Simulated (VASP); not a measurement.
```xyz
2
Lattice="2.8560 0.0000 0.0000 0.0000 2.8560 0.0000 0.0000 0.0000 3.7434" Properties=species:S:1:pos:R:3 pbc="T T T"
Cu     0.1200     0.0500     0.0000
Au     1.4280     1.4280     1.8717
```

Level of theory: PBE GGA, VASP's PBE PAW potentials (set 64) (plane waves; VASP). Settings: 400 eV cut-off, 10×10×7 Γ-centred mesh, first-order Methfessel-Paxton smearing of 0.10 eV, potentials Cu Au.

Problem. The ions are relaxed. Predict the relaxed structure.

Solution. 
```xyz
2
Lattice="2.8560 0.0000 0.0000 0.0000 2.8560 0.0000 0.0000 0.0000 3.7434" Properties=species:S:1:pos:R:3 pbc="T T T"
Cu     0.0604     0.0239     0.0000
Au     1.4876     1.4541     1.8717
```
Space group P4/mmm (123), at a tolerance of 0.03 Å.

Problem. How much energy does the relaxation gain?

Solution. The energy (σ→0) changes by -11.7 meV/atom, in 3 ionic steps.

```csv
step,E(σ→0) (eV),max force (eV/Å),pressure (GPa),volume (Å³)
1,-7.0275,0.360,-1.65,30.53
2,-7.0383,0.264,-1.98,30.53
3,-7.0508,0.006,-2.36,30.53
```

The compound is CuAu in the L1_0 structure. In the starting cell atoms are displaced from their ideal sites. This run relaxes the ions in a fixed cell. Symmetry was kept, so distortions that lower it aren't found.
